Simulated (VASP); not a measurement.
Set up this calculation in VASP 6.6.1, as the native input.

* Task: relaxation of cell and atoms
* Functional: PBE
* Potentials or basis: VASP PAW PBE potentials, release 64 (La, N)
* Cutoff: 600 eV
* k mesh: 6 × 6 × 6
* Occupations: fermi-dirac, width 0.02 eV
* Spin: no spin polarisation
* Dipole correction: no
* Further INCAR settings: ALGO = Normal; EDIFF = 1e-07; IBRION = 2; EDIFFG = -0.005; NSW = 80; ISIF = 3

The structure of LaN lies in POSCAR:

```
LaN
1.0
    0.0000000000      3.0084567827      3.0084567827
    3.0084567827      0.0000000000      3.0084567827
    3.0084567827      3.0084567827      0.0000000000
La N
1 1
Direct
    0.0000000000      0.0000000000      0.0000000000
    0.2500000000      0.2500000000      0.2500000000
```

One way to write it, as run:

INCAR

```
ALGO     = Normal         # electronic algorithm
EDIFF    = 1E-7           # SCF threshold, eV
EDIFFG   = -0.005         # ionic threshold
ENCUT    = 600            # plane-wave cutoff, eV
GGA      = PE             # functional
GGA_COMPAT= False        
IBRION   = 2              # ionic algorithm
ISIF     = 3              # what is computed and relaxed
ISMEAR   = -1             # smearing method
LASPH    = True           # aspherical terms in the spheres
LCHARG   = False          # write CHGCAR
LMAXMIX  = 6              # l up to which the mixer works
LREAL    = False          # projectors in reciprocal space
LWAVE    = False          # write WAVECAR
NELM     = 200            # most SCF steps
NELMIN   = 4            
NSW      = 80             # ionic steps
PREC     = Accurate       # precision mode
SIGMA    = 0.02           # smearing width, eV
```

KPOINTS

```
k-points
0
Gamma
  6 6 6
```

Potentials or basis: VASP PAW PBE potentials, release 64 (La, N).

Launch:

```console
$ cat potpaw_PBE.64/La/POTCAR potpaw_PBE.64/N/POTCAR > POTCAR
$ mpirun -np 1 vasp_std > vasp.out
```

It gave:

* Relaxed volume: 22.05 Å³/atom
* Relaxed cell: a = 3.966 Å, b = 3.966 Å, c = 3.966 Å, α = 60.00°, β = 60.00°, γ = 60.00°
* Space group after relaxing (to 0.1 Å): F-43m (No. 216)
* Energy gained by relaxing: 235.6 meV/atom
* Ionic steps: 6
* Pressure after relaxing: 0.0 GPa
* Band gap on the k mesh: 1.19 eV (least direct gap 2.25 eV)

Caveat: the volume moved by over 15 % at a fixed basis, so the end points are rough; the structure was generated, so it needn't be the stable form of LaN; spin-orbit coupling is left out, which moves the levels of the heavy elements.

Wall time 100 s on 1 thread of Intel Xeon 8481C (shared host), peak memory 0.23 GiB.
